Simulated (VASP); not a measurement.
A convergence study with VASP on InAs (zinc blende): one setting is varied, all else stays as given below, so the limit is that of these other settings. Each run relaxes cell and ions from the cell shown.

```xyz
2
Lattice="0.0000 3.0300 3.0300 3.0300 0.0000 3.0300 3.0300 3.0300 0.0000" Properties=species:S:1:pos:R:3 pbc="T T T"
In     0.0000     0.0000     0.0000
As     1.5150     1.5150     1.5150
```

Method: PBEsol GGA, VASP's PBE PAW potentials (set 64) (plane waves; VASP). The tightest run used: 550 eV cut-off, 12×12×12 Γ-centred mesh, Gaussian smearing of 0.050 eV, potentials In_d As.

```csv
setting,relaxed volume (Å³/atom),E (eV/atom),irreducible k-points
2×2×2 mesh,32.433,-3.3595,3
3×3×3 mesh,29.143,-4.0197,4
4×4×4 mesh,28.511,-4.1760,8
5×5×5 mesh,28.332,-4.2207,10
```

Question: These are the cheaper rows. Estimate the results at 12×12×12 mesh, and how far the last row shown lies from them.

Answer: 
| quantity | tightest run | last row shown is off by |
|---|---|---|
| relaxed volume (Å³/atom) | 28.235 | 0.097 |
| E (eV/atom) | -4.2453 | 0.0246 |

The compound is InAs in the zinc blende structure.
